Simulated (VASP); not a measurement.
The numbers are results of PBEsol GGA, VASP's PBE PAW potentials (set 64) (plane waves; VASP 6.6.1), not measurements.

VASP ran on this input.

INCAR:
```
SYSTEM = Be2C
PREC = Accurate
ENCUT = 520
EDIFF = 1E-7
NELM = 100
ALGO = Normal
LREAL = .FALSE.
LASPH = .TRUE.
ISMEAR = 0
SIGMA = 0.01
GGA = PS
LWAVE = .FALSE.
LCHARG = .FALSE.
LOPTICS = .TRUE.
NBANDS = 24
NEDOS = 1001
CSHIFT = 0.1
```

KPOINTS:
```
kpoints
0
G
  13 13 13
0 0 0
```

**POSCAR**
```
Be2C
1
   -0.0000000000     2.1577635631     2.1577635631
    2.1577635631    -0.0000000000     2.1577635631
    2.1577635631     2.1577635631    -0.0000000000
Be C
2 1
Direct
  0.2500000000   0.2500000000   0.2500000000
  0.7500000000   0.7500000000   0.7500000000
  0.0000000000   0.0000000000   0.0000000000
```

POTCAR, in this order: Be C (PBE.64 set). Program: vasp_std.

The run wrote:

File OSZICAR:
```
       N       E                     dE             d eps       ncg     rms          rms(c)
DAV:   1     0.738863948987E+01    0.73886E+01   -0.35036E+03  4032   0.304E+02
DAV:   2    -0.189468395978E+02   -0.26335E+02   -0.25213E+02  5088   0.844E+01
DAV:   3    -0.194630386024E+02   -0.51620E+00   -0.51412E+00  5184   0.874E+00
DAV:   4    -0.194639226917E+02   -0.88409E-03   -0.88405E-03  4496   0.442E-01
DAV:   5    -0.194639249061E+02   -0.22144E-05   -0.22144E-05  5248   0.216E-02    0.527E+00
DAV:   6    -0.184780007702E+02    0.98592E+00   -0.21866E+00  4544   0.369E+00    0.210E+00
DAV:   7    -0.184247796438E+02    0.53221E-01   -0.12892E-01  5120   0.111E+00    0.127E+00
DAV:   8    -0.184121332168E+02    0.12646E-01   -0.57270E-03  4856   0.422E-01    0.236E-01
DAV:   9    -0.184119931315E+02    0.14009E-03   -0.22903E-04  4880   0.575E-02    0.122E-01
DAV:  10    -0.184119981012E+02   -0.49697E-05   -0.26470E-05  4784   0.208E-02    0.447E-03
DAV:  11    -0.184119980861E+02    0.15067E-07   -0.49267E-07  4944   0.302E-03
   1 F= -.18411998E+02 E0= -.18411998E+02  d E =-.471166E-41
 imaginary and real dielectric function
```

File OUTCAR:
```
------------------------ aborting loop because EDIFF is reached ----------------------------------------
  FORCE on cell =-STRESS in cart. coord.  units (eV):
  Direction    XX          YY          ZZ          XY          YZ          ZX
  --------------------------------------------------------------------------------------
  Total        0.0013833      0.0013833      0.0013833      0.0000000     -0.0000000      0.0000000
  in kB        0.1102994      0.1102994      0.1102994      0.0000000     -0.0000000      0.0000000
  external PRESSURE =       0.1102994 kB  Pullay stress =       0.0000000 kB
  volume of cell :       20.09
      direct lattice vectors                 reciprocal lattice vectors
     0.000000000  2.157763563  2.157763563    -0.231721403  0.231721403  0.231721403
     2.157763563  0.000000000  2.157763563     0.231721403 -0.231721403  0.231721403
     2.157763563  2.157763563  0.000000000     0.231721403  0.231721403 -0.231721403
  FREE ENERGIE OF THE ION-ELECTRON SYSTEM (eV)
  ---------------------------------------------------
  free  energy   TOTEN  =       -18.4119980861 eV

  energy  without entropy=      -18.4119980861  energy(sigma->0) =      -18.41199809

 plasma frequency squared (from intraband transitions) (eV^2)
  --------------------------------------------------------------------------------------
       0.000       0.000       0.000
       0.000       0.000      -0.000
       0.000      -0.000       0.000

 plasma frequency squared (from interband transitions, int dw w eps(2)(w)) (eV^2)
  --------------------------------------------------------------------------------------
     510.978       0.000      -0.000      -0.000       0.000      -0.000
      -0.000       0.000     510.978       0.000       0.000      -0.000
       0.000       0.000       0.000       0.000     510.978       0.000
```
(Selected blocks of OUTCAR.)

The compound is Be2C in the antifluorite structure. It was relaxed first.
